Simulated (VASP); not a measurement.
Calculation: PBEsol GGA, VASP's PBE PAW potentials (set 64) (plane waves; VASP).

VASP input:

File KPOINTS:
```
Automatic mesh
0
Gamma
11 11 11
0 0 0
```

### POSCAR
```
RuSi
1
    2.9105595972    -0.0000000000    -0.0000000000
    0.0000000000     2.9105595972    -0.0000000000
   -0.0000000000    -0.0000000000     2.9105595972
Ru Si
1 1
Direct
  0.0000000000   0.0000000000   0.0000000000
  0.5000000000   0.5000000000   0.5000000000
```

**INCAR**
```
# general
SYSTEM =RuSi
PREC   =Accurate
ENCUT  =400
LREAL  =.FALSE.
LASPH  =.TRUE.

# electronic loop
EDIFF  =1E-6
NELM   =100
ALGO   =Normal
LMAXMIX=4

# smearing
ISMEAR =1
SIGMA  =0.1

# functional
GGA    =PS

# ions
IBRION =2
NSW    =60
ISIF   =3
EDIFFG =-0.01

# output
LWAVE  =.FALSE.
LCHARG =.FALSE.
```

POTCAR, in this order: Ru_pv Si (PBE.64 set). Program: vasp_std.

Question: Estimate the energy per atom (σ→0), volume per atom, band gap (on the k-mesh).

Answer: 
```
Quantity                                                    Result
------------------------  ----------------------------------------
energy per atom (σ→0)                               -8.671 eV/atom
band gap (on the k-mesh)  none (metal, semimetal or under 0.01 eV)
volume per atom                                     12.30 Å^3/atom
```

OSZICAR:
```
...
       N       E                     dE             d eps       ncg     rms          rms(c)
DAV:   1    -0.173501420992E+02   -0.85700E-02   -0.12426E-01  1481   0.481E+00    0.875E-01
DAV:   2    -0.173435242417E+02    0.66179E-02   -0.46573E-02  1466   0.254E+00    0.310E-01
DAV:   3    -0.173421328286E+02    0.13914E-02   -0.38545E-03  1466   0.713E-01    0.652E-02
DAV:   4    -0.173420884430E+02    0.44386E-04   -0.29737E-04  1501   0.170E-01    0.353E-02
DAV:   5    -0.173420919040E+02   -0.34610E-05   -0.81090E-06  1760   0.250E-02    0.161E-02
DAV:   6    -0.173420921037E+02   -0.19970E-06   -0.15235E-06  1558   0.110E-02
   3 F= -.17342092E+02 E0= -.17342147E+02  d E =-.118548E-03
```

The structure was generated: RuSi was put into the CsCl type type (Pm-3m), which need not be its known phase. This run relaxes it. Symmetry was kept, so distortions that lower it aren't found. The start is the result of an earlier pass.
